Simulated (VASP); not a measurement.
# Ga8Cu3Pb9Au4 in VASP: a series of runs, part 2 of 2

VASP 6.6.1.

**3. Single point, PBE**

The input, INCAR:

```
ALGO = Normal
EDIFF = 1E-6
ENCUT = 520
GGA = PE
ISIF = 2
ISMEAR = -1
ISYM = 0
LASPH = T
LCHARG = T
LELF = T
LREAL = Auto
LVHAR = T
LWAVE = F
NBANDS = 172
NELM = 100
PREC = Accurate
SIGMA = 0.05
```

The input, KPOINTS:

```
Automatic mesh
0
Gamma
  1 1 1
  0.25 0.25 0.25
```

The input, POSCAR:

```
Ga8Cu3Pb9Au4
1.0
    7.8560030000      0.1156360000      0.1779950000
    0.1156360000      8.4436140000      0.0520540000
    0.1779950000      0.0520540000      8.4325890000
Pb Ga Au Cu
9 8 4 3
Direct
    0.3171396389      0.8264298861      0.5112053663
    0.2168240037      0.6619222967      0.1584310238
    0.8181198590      0.8801023194      0.2365932823
    0.2022530709      0.1072184839      0.6997497226
    0.5250312715      0.4628328544      0.0291334912
    0.6465172275      0.5837243355      0.6275860213
    0.6639104098      0.2733871211      0.3291914705
    0.5264476369      0.2400815286      0.7693346313
    0.0166562276      0.6359815379      0.5121282315
    0.9564824469      0.0518291029      0.4878829022
    0.9664379776      0.2314238356      0.0620209684
    0.1462982759      0.3231328057      0.3079104511
    0.1864979558      0.0027744368      0.2307574668
    0.7053633908      0.9224678996      0.6044247738
    0.8840899434      0.2831397723      0.7280406827
    0.8525742360      0.9478679411      0.9183099913
    0.8465378907      0.5527073887      0.1750662647
    0.0061269857      0.5286320924      0.8395543779
    0.5547416921      0.6783523691      0.3240352160
    0.5270530723      0.8799509127      0.8783925344
    0.3256761463      0.6340103647      0.8148138726
    0.4978713311      0.0019535206      0.2599872594
    0.2097923298      0.9097810222      0.9599392634
    0.3546636123      0.1953209747      0.0650325081
```

Potentials or basis: VASP PAW PBE potentials, release 64 (Pb_d, Ga_d, Au, Cu).

On the command line:

```
$ cat potpaw_PBE.64/Pb_d/POTCAR potpaw_PBE.64/Ga_d/POTCAR potpaw_PBE.64/Au/POTCAR potpaw_PBE.64/Cu/POTCAR > POTCAR
$ mpirun -np 1 vasp_std > vasp.out
```

OUTCAR:

```text
EDIFF = 1E-6
   ENCUT = 520
   GGA = PE
   ISIF = 2
   ISMEAR = -1
   ISYM = 0
   LASPH = T
   LREAL = Auto
   NELM = 100
   PREC = Accurate

 ion  position               nearest neighbor table
   1  0.317  0.826  0.511-  19 2.68   9 2.89  22 2.91   4 2.97  13 2.98  21 3.02  14 3.31  10 3.38
                             6 3.43   2 3.43  20 3.61
   2  0.217  0.662  0.158-  23 2.66  13 2.95  21 3.00  19 3.06  17 3.07   5 3.08  12 3.17   9 3.32
                             1 3.43  18 3.44   3 3.63  20 3.82
   3  0.818  0.880  0.237-  22 2.69  16 2.74  19 2.79  17 2.82  10 2.85  13 3.10  14 3.21   9 3.48
                            11 3.50   7 3.59   2 3.63  20 3.87
   4  0.202  0.107  0.700-  23 2.74  10 2.74  15 2.87   8 2.90   1 2.97  24 3.45  20 3.53
   5  0.525  0.463  0.029-  24 2.67  21 2.80   8 2.91  17 2.98   2 3.08  19 3.12   7 3.19   6 3.62
                            20 3.73
   6  0.647  0.584  0.628-  19 2.79  14 2.91  21 2.94   9 3.07  15 3.23   8 3.27  20 3.38   1 3.43
                            18 3.43   5 3.62   7 3.65
   7  0.664  0.273  0.329-  22 2.75  17 3.04   5 3.19  11 3.22  10 3.25  24 3.45  19 3.50   3 3.59
                             6 3.65   8 3.83
[... 197 lines left out ...]
  band No.  band energies     occupation
      1     -11.1739      2.00000
      2     -11.0171      2.00000
      3     -10.9798      2.00000
      4     -10.9707      2.00000
      5     -10.9407      2.00000
      6     -10.8808      2.00000
[... 157 lines left out ...]
    164       8.3680      0.00000
    165       8.4791      0.00000
 [bands above 165 left out]

------------------------ aborting loop because EDIFF is reached ----------------------------------------

  FORCE on cell =-STRESS in cart. coord.  units (eV):
  Direction    XX          YY          ZZ          XY          YZ          ZX
  --------------------------------------------------------------------------------------
  -------------------------------------------------------------------------------------
  Total       22.7811401     15.2781238     15.9986998      8.0644966      8.3134351      2.9121176
  in kB       65.2988169     43.7925147     45.8579408     23.1157038     23.8292498      8.3471606
  external PRESSURE =      51.6497575 kB  Pullay stress =       0.0000000 kB

 VOLUME and BASIS-vectors are now :
 -----------------------------------------------------------------------------
  energy-cutoff  :      520.00
  volume of cell :      558.96
      direct lattice vectors                 reciprocal lattice vectors
     7.856003000  0.115636000  0.177995000     0.127377304 -0.001727933 -0.002678012
     0.115636000  8.443614000  0.052054000    -0.001727933  0.118460647 -0.000694779
     0.177995000  0.052054000  8.432589000    -0.002678012 -0.000694779  0.118648358

 POSITION                                       TOTAL-FORCE (eV/Angst)
 -----------------------------------------------------------------------------------
      2.67801      7.04134      4.41025         0.245989      0.667982      0.729755
      1.80811      5.62234      1.40903        -0.569360     -0.582379     -0.117193
      6.57104      7.53816      2.18653         0.310738      0.467199     -0.102399
      1.72585      0.96512      5.94228         0.239575      0.399254      0.625982
      4.18335      3.97021      0.36322         0.847504      0.071604      0.690866
      5.25825      5.03617      5.43764        -0.090502     -0.661853      0.706605
[... 16 lines left out ...]
      1.92420      7.75607      8.17947        -0.596249      0.375360     -0.434053
      2.82040      1.69361      0.62169        -0.321593     -0.479534      0.395122
 -----------------------------------------------------------------------------------
    total drift:                               -0.004759     -0.006703     -0.014748

  FREE ENERGIE OF THE ION-ELECTRON SYSTEM (eV)
  ---------------------------------------------------
  free  energy   TOTEN  =       -74.3674965877 eV

  energy  without entropy=      -74.2848020710  energy(sigma->0) =      -74.32614933
```

stdout:

```text
POSCAR found type information on POSCAR PbGaAuCu
 POSCAR found :  4 types and      24 ions
 scaLAPACK will be used
 LDA part: xc-table for (Slater+PW92), standard interpolation
 POSCAR, INCAR and KPOINTS ok, starting setup
 FFT: planning ... GRIDC
 FFT: planning ... GRID_SOFT
 FFT: planning ... GRID
 WAVECAR not read
 entering main loop
```

Wall time 4.9 min (1 thread of Intel Xeon 8259CL, shared host); peak memory 0.58 GiB.

Results:

- Free energy: -74.3675 eV
- Pressure: 5.2 GPa
- Largest force: 1.311 eV/Å
- Band gap on the k mesh: zero (an odd number of electrons rules out a gap without spin polarisation)

Forces on the atoms (eV/Å):
```
Pb   0.246  0.668  0.730
Pb  -0.569 -0.582 -0.117
Pb   0.311  0.467 -0.102
Pb   0.240  0.399  0.626
Pb   0.848  0.072  0.691
Pb  -0.091 -0.662  0.707
Pb  -0.298 -0.217  0.751
Pb   0.359 -0.808 -0.969
Pb  -0.622 -0.164 -0.066
Ga   0.135  0.236 -0.542
Ga  -0.161 -0.055 -0.483
Ga   0.314  0.177  0.020
Ga   0.155  0.466  0.055
Ga  -0.482  0.054  0.735
Ga  -0.224 -0.147 -0.171
Ga   0.244  0.158 -0.837
Ga   0.106 -0.721 -0.494
Au  -0.294  0.090  0.894
Au   0.295 -0.587 -1.003
Au   0.869  0.774  0.252
Au  -0.125  0.403 -0.395
Cu  -0.339  0.082 -0.242
Cu  -0.596  0.375 -0.434
Cu  -0.322 -0.480  0.395
```

Levels at points of the mesh, in eV from the Fermi level:
```
           k point  band 150  band 151  band 152  band 153  band 154  band 155  band 156  band 157
(0.25, 0.25, 0.25)     -0.68     -0.47     -0.40     -0.32      0.00      0.18      0.39      0.75
```

Caveat: the k points lie up to 0.80 Å⁻¹ apart, too coarse for converged energies and pressures of a metal; the atoms stand as in a frame of molecular dynamics; spin-orbit coupling is left out, which moves the levels of the heavy elements.

**4. Single point, PBE**

The input, INCAR:

```
SYSTEM = Ga8Cu3Pb9Au4
PREC = Accurate
ENCUT = 520
EDIFF = 1E-6
ISMEAR = -1
SIGMA = 0.0896
LREAL = Auto
LASPH = .True.
NELM = 80
ALGO = Normal
ISIF = 2
LWAVE = .False.
LCHARG = .True.
GGA = PE
LELF = .True.
LVHAR = .True.
NBANDS = 172
ISYM = 0
```

KPOINTS is that of step 3.

The input, POSCAR:

```
Ga8Cu3Pb9Au4
1.0
    7.8560030000      0.1156360000      0.1779950000
    0.1156360000      8.4436140000      0.0520540000
    0.1779950000      0.0520540000      8.4325890000
Pb Ga Au Cu
9 8 4 3
Direct
    0.3035693156      0.8512156269      0.5250561840
    0.2031184674      0.6453928211      0.1715782247
    0.8153111373      0.8838477624      0.2286729358
    0.2024289050      0.1275520249      0.7074935200
    0.5358563506      0.5093782382      0.0539534269
    0.6593559042      0.5452307267      0.6361456138
    0.6924349957      0.2712338264      0.2957285393
    0.5562933852      0.2424820386      0.7650655568
    0.0165326959      0.6494708868      0.4986312869
    0.9260792377      0.0975206774      0.4514723989
    0.9247496849      0.2650041209      0.0443028417
    0.1142350463      0.3371121638      0.3449750363
    0.1868488558      0.0293065001      0.2431469525
    0.7083197414      0.9031160004      0.6181817740
    0.9014496775      0.2659225778      0.7351858523
    0.8426992532      0.9634208037      0.9218742713
    0.8921915809      0.5405664728      0.1477868437
    0.9958035648      0.5398657454      0.8345812624
    0.5483753416      0.6857889154      0.3307945964
    0.5272194290      0.9085797953      0.8755979172
    0.3323615777      0.6201883136      0.7865353118
    0.5086728373      0.0202758934      0.2935084749
    0.1914231201      0.9152438371      0.9712590687
    0.2811667867      0.2103474042      0.0681544297
```

On the command line:

```
$ cat potpaw_PBE.64/Pb_d/POTCAR potpaw_PBE.64/Ga_d/POTCAR potpaw_PBE.64/Au/POTCAR potpaw_PBE.64/Cu/POTCAR > POTCAR
$ mpirun -np 1 vasp_std > vasp.out
```

It took 5.1 min on 1 thread of Intel Xeon Platinum 8488C (Sapphire Rapids), shared host; peak memory 0.57 GiB.

Results (log left out):

| Property | Result |
| --- | --- |
| Free energy | -72.7838 eV |
| Pressure | 5.7 GPa |
| Largest force | 1.947 eV/Å |
| Band gap on the k mesh | zero (an odd number of electrons rules out a gap without spin polarisation) |

Forces in eV/Å, atoms in the order of the input:
```
Pb   0.865  0.027 -0.067
Pb   0.914  0.707 -0.683
Pb  -0.067 -0.430  0.074
Pb   1.081  0.186  0.370
Pb   0.606 -0.654 -1.224
Pb   0.050  0.878 -0.414
Pb  -1.424  0.815  1.048
Pb  -1.173 -0.947  0.626
Pb  -0.949 -0.402  0.590
Ga   0.357 -0.602  1.060
Ga   0.811 -0.910 -0.629
Ga   0.487 -0.059 -0.280
Ga   0.228 -0.927  0.614
Ga   0.431  0.292 -0.231
Ga  -0.558  0.403 -0.327
Ga   0.575  0.042 -0.979
Ga  -1.340  0.217 -0.123
Au  -0.097  0.039  0.490
Au   0.271  0.211  0.346
Au  -0.525 -0.143  0.482
Au   0.039  0.760  0.397
Cu  -0.896 -0.192 -0.111
Cu  -0.147 -0.009 -0.416
Cu   0.460  0.698 -0.613
```

Stress tensor (GPa, compression positive):
```
7.19 1.03 0.00
1.03 5.11 1.24
0.00 1.24 4.75
```

Levels at points of the mesh, in eV from the Fermi level:
| k point | band 150 | band 151 | band 152 | band 153 | band 154 | band 155 | band 156 | band 157 | band 158 | band 159 |
| --- | --- | --- | --- | --- | --- | --- | --- | --- | --- | --- |
| (0.25, 0.25, 0.25) | -0.50 | -0.42 | -0.33 | -0.17 | -0.04 | 0.27 | 0.46 | 0.74 | 0.89 | 1.05 |

Caveat: the k points lie up to 0.80 Å⁻¹ apart, too coarse for converged energies and pressures of a metal; the atoms stand as in a frame of molecular dynamics; spin-orbit coupling is left out, which moves the levels of the heavy elements.

**5. Single point, PBE**

INCAR, as its differences from that of step 4:

```diff
@@ -8,3 +8,3 @@
 LASPH = .True.
-NELM = 80
+NELM = 60
 ALGO = Normal
```

KPOINTS is that of step 4.

The input, POSCAR:

```
Ga8Cu3Pb9Au4
1.0
    7.8560030000      0.1156360000      0.1779950000
    0.1156360000      8.4436140000      0.0520540000
    0.1779950000      0.0520540000      8.4325890000
Pb Ga Au Cu
9 8 4 3
Direct
    0.3086604477      0.8508012001      0.5149040678
    0.2144475630      0.6511898286      0.1689896627
    0.8224413885      0.8798782863      0.2259298254
    0.2038816219      0.1300113468      0.7030836532
    0.5369437513      0.4982091264      0.0424639359
    0.6506493550      0.5532367799      0.6380045892
    0.6924076725      0.2683330198      0.2960829811
    0.5443865497      0.2427463016      0.7601192232
    0.0129448121      0.6499752149      0.5022724431
    0.9268574210      0.0864050308      0.4593150794
    0.9196501569      0.2718167973      0.0299154529
    0.1255680387      0.3486099233      0.3403424471
    0.1833352735      0.0156763155      0.2613264115
    0.7130959865      0.9080183871      0.6012538368
    0.8779639974      0.2723653540      0.7347339106
    0.8447385641      0.9467477353      0.9221842488
    0.9056553438      0.5353684666      0.1605440283
    0.9993915720      0.5402095733      0.8411311435
    0.5527550747      0.6811838674      0.3199365006
    0.5443438910      0.8988325931      0.8755097251
    0.3311048487      0.6252917448      0.7865337746
    0.5012408300      0.0433152684      0.3066644070
    0.2001747140      0.9203396457      0.9810750342
    0.2889505793      0.2197017108      0.0644229060
```

Potentials or basis: VASP PAW PBE potentials, release 64 (Pb_d, Ga_d, Au, Cu).

On the command line:

```
$ cat potpaw_PBE.64/Pb_d/POTCAR potpaw_PBE.64/Ga_d/POTCAR potpaw_PBE.64/Au/POTCAR potpaw_PBE.64/Cu/POTCAR > POTCAR
$ mpirun -np 1 vasp_std > vasp.out
```

OUTCAR:

```text
SYSTEM = Ga8Cu3Pb9Au4
   PREC = Accurate
   ENCUT = 520
   EDIFF = 1E-6
   ISMEAR = -1
   LREAL = Auto
   LASPH = .True.
   NELM = 60
   ISIF = 2
   GGA = PE
   ISYM = 0

 ion  position               nearest neighbor table
   1  0.309  0.851  0.515-  13 2.74  22 2.80  19 2.84   9 2.92   4 2.94  21 2.97  14 3.34   2 3.51
                            20 3.66   6 3.80
   2  0.214  0.651  0.169-  17 2.65  23 2.76   5 2.97  12 3.00  19 3.02   9 3.17  13 3.18  21 3.32
                            18 3.46   1 3.51   3 3.61
   3  0.822  0.880  0.226-  16 2.62  10 2.81  19 2.82  22 2.90  17 3.02  13 3.12  14 3.25   9 3.39
                             7 3.46   2 3.61  20 3.75
   4  0.204  0.130  0.703-  15 2.80  23 2.92   8 2.93   1 2.94  10 3.09  24 3.25  20 3.61
   5  0.537  0.498  0.042-  19 2.83  21 2.93   2 2.97  24 3.10  17 3.13   7 3.13   8 3.23  11 3.52
                             6 3.52  20 3.65
   6  0.651  0.553  0.638-  21 2.81   8 2.94  19 3.00  15 3.05  14 3.06   9 3.15  18 3.29   5 3.52
                            20 3.62   7 3.78   1 3.80
   7  0.692  0.268  0.296-  22 2.45  10 2.77  11 2.81  17 3.03   5 3.13   3 3.46  12 3.53  19 3.63
                             6 3.78   8 4.04
   8  0.544  0.243  0.760-  15 2.64   4 2.93   6 2.94  20 3.05  24 3.20   5 3.23  14 3.36  21 3.60
                             7 4.04
   9  0.013  0.650  0.502-   1 2.92  18 2.99  12 3.00   6 3.15   2 3.17  17 3.21  14 3.25   3 3.39
                            21 3.54
  10  0.927  0.086  0.459-  14 2.54  13 2.62   7 2.77   3 2.81  15 2.83  12 2.89   4 3.09
  11  0.920  0.272  0.030-  17 2.49  15 2.53   7 2.81  18 2.82   5 3.52
  12  0.126  0.349  0.340-  17 2.79  24 2.82  10 2.89  13 2.92   9 3.00   2 3.00   7 3.53
  13  0.183  0.016  0.261-  23 2.50  24 2.51  22 2.56  10 2.62   1 2.74  12 2.92   3 3.12   2 3.18

  14  0.713  0.908  0.601-  10 2.54  20 2.62   6 3.06   9 3.25   3 3.25   1 3.34   8 3.36
  15  0.878  0.272  0.735-  11 2.53   8 2.64  18 2.66   4 2.80  10 2.83   6 3.05
  16  0.845  0.947  0.922-  20 2.46   3 2.62
  17  0.906  0.535  0.161-  11 2.49   2 2.65  18 2.76  12 2.79   3 3.02   7 3.03   5 3.13   9 3.21
                            19 3.25
  18  0.999  0.540  0.841-  15 2.66  21 2.74  17 2.76  11 2.82   9 2.99   6 3.29   2 3.46
  19  0.553  0.681  0.320-   3 2.82   5 2.83   1 2.84   6 3.00   2 3.02  22 3.07  17 3.25   7 3.63

  20  0.544  0.899  0.876-  16 2.46  14 2.62  23 2.81  21 3.01   8 3.05   4 3.61   6 3.62   5 3.65
                             1 3.66   3 3.75
[... 157 lines left out ...]
 maximum number of plane-waves:     15024
 NGX is ok and might be reduce to    60
   NGX = 29   NGY = 31   NGZ = 31

 number of electron     307.0000024 magnetization

 Free energy of the ion-electron system (eV)
  ---------------------------------------------------
  ext. energy  EPLUGINS =         0.00000000
  ---------------------------------------------------
  free energy    TOTEN  =       -72.89402142 eV

  energy without entropy =      -72.62741679  energy(sigma->0) =      -72.76071910

 E-fermi :   6.2372     XC(G=0): -10.5168

 val. band max:        6.1948065128   @ k =   0.2500   0.2500   0.2500
 cond. band min:       6.5164768872   @ k =   0.2500   0.2500   0.2500
 fundamental gap:      0.3216703744
 Fermi energy:         6.2372423685

 k-point     1 :       0.2500    0.2500    0.2500
  band No.  band energies     occupation
      1     -11.1714      2.00000
      2     -11.0649      2.00000
      3     -11.0625      2.00000
      4     -11.0136      2.00000
      5     -11.0011      2.00000
      6     -10.9620      2.00000
[... 157 lines left out ...]
    164       8.3678      0.00000
    165       8.5019      0.00000
 [bands above 165 left out]

------------------------ aborting loop because EDIFF is reached ----------------------------------------

  FORCE on cell =-STRESS in cart. coord.  units (eV):
  Direction    XX          YY          ZZ          XY          YZ          ZX
  --------------------------------------------------------------------------------------
  -------------------------------------------------------------------------------------
  Total       24.7125753     15.4213869     16.3920576      6.1090511      4.5396410      2.1547361
  in kB       70.8349945     44.2031574     46.9854435     17.5107044     13.0122190      6.1762370
  external PRESSURE =      54.0078651 kB  Pullay stress =       0.0000000 kB

 VOLUME and BASIS-vectors are now :
 -----------------------------------------------------------------------------
  energy-cutoff  :      520.00
  volume of cell :      558.96
      direct lattice vectors                 reciprocal lattice vectors
     7.856003000  0.115636000  0.177995000     0.127377304 -0.001727933 -0.002678012
     0.115636000  8.443614000  0.052054000    -0.001727933  0.118460647 -0.000694779
     0.177995000  0.052054000  8.432589000    -0.002678012 -0.000694779  0.118648358

 POSITION                                       TOTAL-FORCE (eV/Angst)
 -----------------------------------------------------------------------------------
      2.61487      7.24633      4.44120         0.965534     -0.357575      0.502258
      1.79008      5.53199      1.49709         0.774141      0.785777     -0.626094
      6.60306      7.53622      2.09736        -0.544190     -0.169720      0.291294
      1.74187      1.15794      5.97187         0.004100      0.132041      0.343883
      4.28340      4.27099      0.47959         0.731843     -0.559535     -0.714076
      5.28904      4.77977      5.52464         0.203170      0.752676     -0.569364
[... 16 lines left out ...]
      1.85362      7.84521      8.35654        -0.054356      0.229746     -0.557015
      2.30687      1.89184      0.60612        -0.067096     -0.288671      0.298629
 -----------------------------------------------------------------------------------
    total drift:                                0.009231     -0.005491      0.005884

  FREE ENERGIE OF THE ION-ELECTRON SYSTEM (eV)
  ---------------------------------------------------
  free  energy   TOTEN  =       -72.8940214157 eV

  energy  without entropy=      -72.6274167901  energy(sigma->0) =      -72.76071910
```

Run time: 5.4 min. Hardware: 1 thread of Intel Xeon Platinum 8488C (Sapphire Rapids), shared host; peak memory 0.57 GiB.

What came out:

| Property | Result |
| --- | --- |
| Free energy | -72.8940 eV |
| Pressure | 5.4 GPa |
| Largest force | 1.667 eV/Å |
| Band gap on the k mesh | zero (an odd number of electrons rules out a gap without spin polarisation) |

Forces on the atoms (eV/Å):
```
Pb   0.966 -0.358  0.502
Pb   0.774  0.786 -0.626
Pb  -0.544 -0.170  0.291
Pb   0.004  0.132  0.344
Pb   0.732 -0.560 -0.714
Pb   0.203  0.753 -0.569
Pb  -0.329  1.364  0.900
Pb  -1.056 -1.061  0.501
Pb  -0.752 -0.279  0.605
Ga   0.495  0.173  0.706
Ga   0.625 -0.996 -0.102
Ga   0.408 -0.756 -0.152
Ga   0.528  0.570 -0.830
Ga  -0.210  0.077  0.330
Ga   0.610  0.082 -0.677
Ga   1.095  0.200 -1.240
Ga  -1.495  0.108 -0.012
Au  -0.210 -0.029  0.423
Au   0.341  0.174  0.351
Au  -1.013 -0.095  0.046
Au  -0.106  0.871  0.405
Cu  -0.945 -0.928 -0.225
Cu  -0.054  0.230 -0.557
Cu  -0.067 -0.289  0.299
```

Stress tensor (GPa, compression positive):
```
7.08 1.75 0.62
1.75 4.42 1.30
0.62 1.30 4.70
```

Levels at points of the mesh, in eV from the Fermi level:
```
           k point  band 151  band 152  band 153  band 154  band 155  band 156  band 157  band 158
(0.25, 0.25, 0.25)     -0.43     -0.36     -0.16     -0.04      0.28      0.38      0.80      0.87
```

Caveat: the k points lie up to 0.80 Å⁻¹ apart, too coarse for converged energies and pressures of a metal; the atoms stand as in a frame of molecular dynamics; spin-orbit coupling is left out, which moves the levels of the heavy elements.

**6. Overview**

| cell | smearing | gap on the mesh (eV) | pressure (GPa) | largest force (eV/Å) |
| --- | --- | --- | --- | --- |
| as given, atomic positions A | fermi-dirac 0.05 eV | none | 5.4 | 1.80 |
| as given, atomic positions B | fermi-dirac 0.05 eV | none | 5.2 | 1.31 |
| as given, atomic positions C | fermi-dirac 0.0896 eV | none | 5.7 | 1.95 |
| as given, atomic positions D | fermi-dirac 0.0896 eV | none | 5.4 | 1.67 |

Alike in all rows: task single point; level PBE; potentials or basis VASP PAW PBE potentials, release 64 (Pb_d, Ga_d, Au, Cu); no spin polarisation; k mesh 1 × 1 × 1, shifted; cutoff (eV) 520.

Caveats: all runs use coarse meshes; the atoms stand as in a frame of molecular dynamics; spin-orbit coupling is left out, which moves the levels of the heavy elements.

Absolute energies hang on the potentials; compare differences alone.
